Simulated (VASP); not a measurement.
## Li2Nb: elastic constants with RPBE+D4+U

Crystal: Li2Nb.

```xyz
3
Lattice="4.1805 0.0000 0.0000 -2.0903 3.6204 0.0000 0.0000 0.0000 2.6729" Properties=species:S:1:pos:R:3 pbc="T T T"
Li    0.0000    2.4136    1.3364
Li    2.0903    1.2068    1.3364
Nb    0.0000    0.0000    1.3364
```

The cell was built by a generator and needn't be a form met in nature.

| Item | Value |
| --- | --- |
| Program | VASP 6.6.1 |
| Task | elastic constants |
| Functional | RPBE |
| Dispersion | D4 |
| Potentials or basis | VASP PAW PBE potentials, release 64 (Li_sv, Nb_sv) |
| Cutoff | 600 eV |
| k mesh | 5 × 5 × 7 |
| Occupations | methfessel-paxton, width 0.2 eV |
| Spin | no spin polarisation |
| Hubbard terms | Nb d U = 1 eV |
| Ions in elastic constants | relaxed |
| Further INCAR settings | ALGO = Normal; EDIFF = 1e-08; IBRION = 6; POTIM = 0.015; NSW = 1; ISIF = 3 |

The relaxed volume is 17.78 Å³/atom and the relaxed cell is a = 5.025 Å, b = 5.025 Å, c = 2.439 Å, α = 90.00°, β = 90.00°, γ = 120.00°. The space group after relaxing (to 0.05 Å) is P6/mmm (No. 191), the voigt bulk modulus is 54 GPa and the highest phonon frequency at Γ, LO-TO splitting left out is 343 cm⁻¹. The most unstable mode is 181i cm⁻¹ and the dispersion energy per atom is -0.156 eV.

Step by step:
```csv
step,energy change (eV),largest force (eV/Å),pressure (GPa),volume (Å³)
1,0.0000,0.0000,17.06,40.45
2,-1.6545,0.0000,3.55,48.77
3,-1.7829,0.0000,2.03,51.97
4,-1.7842,0.0000,2.10,51.75
5,-1.7926,0.0000,-0.66,53.68
6,-1.7952,0.0000,0.21,53.03
7,-1.7958,0.0000,0.04,53.29
8,-1.7959,0.0000,0.00,53.34
```

Final structure:
```
CELL_PARAMETERS angstrom
5.02503 0.00000 0.00000
-2.51251 4.35180 0.00000
0.00000 0.00000 2.43940
ATOMIC_POSITIONS crystal
Li 0.33333 0.66667 0.50000
Li 0.66667 0.33333 0.50000
Nb 0.00000 0.00000 0.50000
```

Phonon frequencies in cm⁻¹ (negative: imaginary):
| q point | frequencies |
| --- | --- |
| (0.000, 0.000, 0.000) | -181 -172 0 0 1 286 286 343 343 |

Elastic tensor in Voigt notation (GPa, in the Cartesian axes of the cell as first typed):
```
 61  50  -5   0   0   0
 50  61  -5   0   0   0
 -5  -5 285   0   0   0
  0   0   0 -18   0   0
  0   0   0   0 -18   0
  0   0   0   0   0   6
```

Eigenvalues of the final occupation matrices:
```csv
site,spin,trace,eigenvalues
site 3 d,1,1.31,0.17 0.17 0.30 0.30 0.37
site 3 d,2,1.31,0.17 0.17 0.30 0.30 0.37
```

Clamped-ion elastic tensor (GPa):
```
 75  36  -5   0   0   0
 36  75  -5   0   0   0
 -5  -5 285   0   0   0
  0   0   0 -18   0   0
  0   0   0   0 -18   0
  0   0   0   0   0  20
```

Run time: 4.6 min on 1 thread of Intel(R) Xeon(R) 6975P-C (Granite Rapids), with other jobs on the host, peak memory 0.23 GiB.

Note on the elastic constants: the pressures along x, y and z are 1.3, 1.3 and −0.01 GPa, from the first "in kB" line of OUTCAR. With IBRION = 6, VASP's tables follow a convention in which the nine constants of the upper-left block (C11, C12, …, C33) lack the cell's pressure, while stability, moduli and sound speeds follow from the slopes of stress against strain, which include it. So each of those nine had the mean of the pressures along its two axes added, and the others, such as C44, are unchanged. For a stress that isn't hydrostatic this is approximate, and the constants may still be off by about 1.3 GPa. That makes C11 61 GPa in place of 60, and the Voigt bulk modulus 54 GPa in place of 53.

Caveat: the cutoff is under 1.25 times the usual one of these potentials, so pressure, stress and relaxed cells hold a basis-set (Pulay) error; some modes are imaginary; the volume moved by over 15 % at a fixed basis, so the end points are rough; the elastic tensor has a negative eigenvalue, so either the cell is unstable as it stands or the mesh is too thin; the PAW data sets were made with another functional, which shifts forces and pressure a little; the U is typed as a test and isn't derived for this compound.
